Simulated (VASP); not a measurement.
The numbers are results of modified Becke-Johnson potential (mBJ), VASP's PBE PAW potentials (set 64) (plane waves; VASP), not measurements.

VASP ran on this input.

**KPOINTS_OPT**
```
k-points along high-symmetry lines
15
Line-mode
Reciprocal
  0.000000   0.000000   0.000000 ! GAMMA
  0.500000   0.500000   0.000000 ! S

  0.000000   0.000000   0.000000 ! GAMMA
  0.000000   0.000000   0.500000 ! Z

  0.000000   0.000000   0.000000 ! GAMMA
  0.500000   0.000000   0.000000 ! X

  0.000000   0.000000   0.000000 ! GAMMA
  0.000000   0.500000   0.000000 ! Y

  0.000000   0.000000   0.000000 ! GAMMA
  0.500000   0.000000   0.500000 ! U

  0.000000   0.000000   0.000000 ! GAMMA
  0.000000   0.500000   0.500000 ! T

  0.500000   0.500000   0.000000 ! S
  0.500000   0.500000   0.500000 ! R

  0.000000   0.000000   0.500000 ! Z
  0.500000   0.500000   0.500000 ! R
```

POSCAR:
```
Ge
1.0
  5.6076351798   0.0000000000   0.0000000000
  0.0000000000   4.0321531400   0.0000000000
  0.0000000000   0.0000000000   4.0321531400
Ge
4
Direct
  0.0000000000   0.0000000000   0.0000000000
  0.2500000000   0.0000000000   0.5000000000
  0.5000000000   0.5000000000   0.5000000000
  0.7500000000   0.5000000000   0.0000000000
```

KPOINTS:
```
kpoints
0
G
  4 6 6
0 0 0
```

**INCAR**
```
LASPH = .TRUE.
ALGO = Normal
LWAVE = .FALSE.
ENCUT = 400
EDIFF = 1E-6
LREAL = .FALSE.
SIGMA = 0.05   # width (eV)
ISMEAR = 0
METAGGA = MBJ
LORBIT = 11
SYSTEM = Ge
PREC = Accurate
NELM = 200
LMIXTAU = .TRUE.
LCHARG = .FALSE.
LMAXMIX = 4   # l cut-off of mixed one-centre charges
ISIF = 0
```

POTCAR, in this order: Ge_d (PBE.64 set). Program: vasp_std. Read from the step before: WAVECAR.

Output of the run:

OUTCAR:
```
 ion  position               nearest neighbor table
   1  0.000  0.000  0.000-   2 2.46   4 2.46   2 2.46   4 2.46
   2  0.250  0.000  0.500-   1 2.46   3 2.46   1 2.46   3 2.46
   3  0.500  0.500  0.500-   2 2.46   4 2.46   4 2.46   2 2.46
   4  0.750  0.500  0.000-   1 2.46   3 2.46   3 2.46   1 2.46
  LATTYP: Found a simple tetragonal cell.
 ALAT       =     4.0321531400
 C/A-ratio  =     1.3907297132
 Subroutine PRICEL returns following result:
  LATTYP: Found a body centered tetragonal cell.
 ALAT       =     4.0321531400
 C/A-ratio  =     1.3907297132
 Subroutine GETGRP returns: Found 16 space group operations
The static configuration has the point symmetry D_2d.
 The point group associated with its full space group is D_4h.
The dynamic configuration has the point symmetry D_2d.
 Subroutine INISYM returns: Found 16 space group operations
 Subroutine IBZKPT returns following result:
 Found     30 irreducible k-points:

 Following reciprocal coordinates:
            Coordinates               Weight
  0.000000  0.000000  0.000000      1.000000
  0.250000  0.000000  0.000000      2.000000
  0.500000  0.000000  0.000000      1.000000
  0.000000  0.166667  0.000000      4.000000
  0.250000  0.166667  0.000000      8.000000
  0.500000  0.166667  0.000000      4.000000
  0.000000  0.333333  0.000000      4.000000
  0.250000  0.333333  0.000000      8.000000
  0.500000  0.333333  0.000000      4.000000
  0.000000  0.500000  0.000000      2.000000
  0.250000  0.500000  0.000000      4.000000
  0.500000  0.500000  0.000000      2.000000
  0.000000  0.166667  0.166667      4.000000
  0.250000  0.166667  0.166667      8.000000
  0.500000  0.166667  0.166667      4.000000
  0.000000  0.333333  0.166667      8.000000
  0.250000  0.333333  0.166667     16.000000
  0.500000  0.333333  0.166667      8.000000
...
```

### OSZICAR
```
       N       E                     dE             d eps       ncg     rms          rms(c)
DAV:   1     0.436736793283E+03    0.43674E+03   -0.68550E+00  2490   0.303E+01    0.251E+00
DAV:   2     0.436630763814E+03   -0.10603E+00   -0.28129E+00  2020   0.106E+01    0.199E+00
DAV:   3     0.437561495351E+03    0.93073E+00   -0.17834E-01  2414   0.410E+00    0.118E+00
DAV:   4     0.438731123850E+03    0.11696E+01   -0.33934E-01  2096   0.371E+00    0.331E-01
DAV:   5     0.438807727005E+03    0.76603E-01   -0.16309E-01  2071   0.328E+00    0.235E-01
DAV:   6     0.439016447426E+03    0.20872E+00   -0.12914E-02  2060   0.574E-01    0.822E-02
DAV:   7     0.439100978955E+03    0.84532E-01   -0.64094E-03  2080   0.417E-01    0.467E-02
DAV:   8     0.439131645125E+03    0.30666E-01   -0.33411E-03  2224   0.259E-01    0.287E-02
DAV:   9     0.439135551328E+03    0.39062E-02   -0.36169E-04  2502   0.228E-01    0.158E-02
DAV:  10     0.439147575242E+03    0.12024E-01   -0.14894E-04  2022   0.521E-02    0.604E-03
DAV:  11     0.439148744066E+03    0.11688E-02   -0.42750E-05  1929   0.469E-02    0.399E-03
DAV:  12     0.439149546632E+03    0.80257E-03   -0.43119E-06  1749   0.121E-02    0.309E-03
DAV:  13     0.439150951911E+03    0.14053E-02   -0.10455E-06  1393   0.986E-03    0.187E-03
DAV:  14     0.439149891019E+03   -0.10609E-02   -0.42500E-07  1062   0.452E-03    0.729E-04
DAV:  15     0.439150085922E+03    0.19490E-03   -0.19152E-07  1047   0.510E-03    0.903E-04
DAV:  16     0.439149350631E+03   -0.73529E-03   -0.46259E-08  1015   0.161E-03    0.396E-04
DAV:  17     0.439148973417E+03   -0.37721E-03   -0.29982E-08  1004   0.107E-03    0.237E-04
DAV:  18     0.439148690450E+03   -0.28297E-03   -0.18160E-08  1002   0.878E-04    0.658E-05
DAV:  19     0.439148674969E+03   -0.15481E-04   -0.72646E-09  1002   0.849E-04    0.635E-05
DAV:  20     0.439148657344E+03   -0.17625E-04   -0.28492E-09  1002   0.424E-04    0.672E-05
DAV:  21     0.439148661844E+03    0.44996E-05   -0.95476E-10  1002   0.223E-04    0.850E-05
DAV:  22     0.439148621013E+03   -0.40831E-04   -0.75954E-10  1002   0.286E-04    0.360E-05
DAV:  23     0.439148601360E+03   -0.19653E-04   -0.40425E-10  1001   0.179E-04    0.220E-05
DAV:  24     0.439148599127E+03   -0.22332E-05   -0.18064E-10   996   0.882E-05    0.175E-05
DAV:  25     0.439148595300E+03   -0.38264E-05   -0.49602E-11   996   0.604E-05    0.145E-05
DAV:  26     0.439148591052E+03   -0.42484E-05   -0.18387E-11   996   0.277E-05    0.928E-06
DAV:  27     0.439148587678E+03   -0.33740E-05   -0.83902E-12   996   0.289E-05    0.375E-06
DAV:  28     0.439148584281E+03   -0.33967E-05   -0.76153E-12   996   0.111E-05    0.177E-06
DAV:  29     0.439148583718E+03   -0.56353E-06   -0.45372E-12   996   0.108E-05
   1 F= 0.43914858E+03 E0= 0.43914858E+03  d E =-.897270E-19
       N       E                     dE             ncg
       N       E                     dE             ncg
       N       E                     dE             ncg
       N       E                     dE             ncg
```

**OUTCAR**
```
------------------------ aborting loop because EDIFF is reached ----------------------------------------
  volume of cell :       91.17
      direct lattice vectors                 reciprocal lattice vectors
     5.607635180  0.000000000  0.000000000     0.178328291  0.000000000  0.000000000
     0.000000000  4.032153140  0.000000000     0.000000000  0.248006453  0.000000000
     0.000000000  0.000000000  4.032153140     0.000000000  0.000000000  0.248006453
 POSITION                                       TOTAL-FORCE (eV/Angst)
 -----------------------------------------------------------------------------------
      0.00000      0.00000      0.00000         0.000000      0.000000      0.000000
      1.40191      0.00000      2.01608         0.000000      0.000000     -0.000000
      2.80382      2.01608      2.01608         0.000000     -0.000000     -0.000000
      4.20573      2.01608      0.00000         0.000000      0.000000     -0.000000
 -----------------------------------------------------------------------------------
    total drift:                               -0.000000      0.000000      0.000000
  FREE ENERGIE OF THE ION-ELECTRON SYSTEM (eV)
  ---------------------------------------------------
  free  energy   TOTEN  =       439.1485837177 eV

  energy  without entropy=      439.1485837177  energy(sigma->0) =      439.14858372

     CMBJ =    1.0000

     CMBJA=   -0.0120

     CMBJB=    1.0230

     CMBJE=    0.5000

    CMBJ =    1.2157

 total charge

# of ion       s       p       d       tot
------------------------------------------
    1        0.996   1.247  10.020  12.263
    2        0.996   1.247  10.020  12.263
    3        0.996   1.247  10.020  12.263
    4        0.996   1.247  10.020  12.263
--------------------------------------------------
tot          3.982   4.987  40.081  49.051
```
(Selected blocks of OUTCAR.)

OUTCAR:
```
 val. band max:        5.0584125141   @ k =   0.0000   0.0000   0.0000

 cond. band min:       5.6659343078   @ k =   0.5000   0.5000   0.0000


 Fermi energy:         5.3610339402

 k-point     1 :       0.0000    0.0000    0.0000
  band No.  band energies     occupation
      1     -20.1591      2.00000
      2     -20.1591      2.00000
      3     -20.1318      2.00000
      4     -20.1284      2.00000
      5     -20.1284      2.00000
      6     -20.0636      2.00000
      7     -20.0623      2.00000
      8     -20.0618      2.00000
      9     -20.0618      2.00000
     10     -19.9527      2.00000
     11     -19.9527      2.00000
     12     -19.9161      2.00000
     13     -19.9161      2.00000
     14     -19.8890      2.00000
     15     -19.8889      2.00000
     16     -19.8814      2.00000
     17     -19.8556      2.00000
     18     -19.8483      2.00000
     19     -19.8391      2.00000
     20     -19.8391      2.00000
     21      -7.5898      2.00000
     22      -3.6571      2.00000
     23      -3.6571      2.00000
     24       1.9212      2.00000
     25       1.9212      2.00000
     26       4.9164      2.00000
     27       4.9164      2.00000
     28       5.0584      2.00000
     29       5.6673      0.00000
     30       6.1285      0.00000
     31       6.1285      0.00000
     32       7.7416      0.00000
     33       7.8076      0.00000

 k-point     2 :       0.2500    0.0000    0.0000
  band No.  band energies     occupation
      1     -20.1551      2.00000
      2     -20.1551      2.00000
      3     -20.1335      2.00000
      4     -20.1335      2.00000
      5     -20.1318      2.00000
      6     -20.1007      2.00000
      7     -20.0538      2.00000
      8     -20.0478      2.00000
      9     -20.0114      2.00000
     10     -19.9940      2.00000
     11     -19.9633      2.00000
     12     -19.9122      2.00000
     13     -19.9084      2.00000
     14     -19.8810      2.00000
     15     -19.8810      2.00000
...
```

mBJ is a potential without an energy functional, so only the levels count.

The compound is Ge in a tetragonally distorted diamond structure, as a bulk cell without vacuum. Its C/A ratio is 1.391, where cubic diamond has √2, so the levels, with the split top of the valence band at Γ, are those of a strained crystal and not of cubic Ge. Spin–orbit coupling is left out.
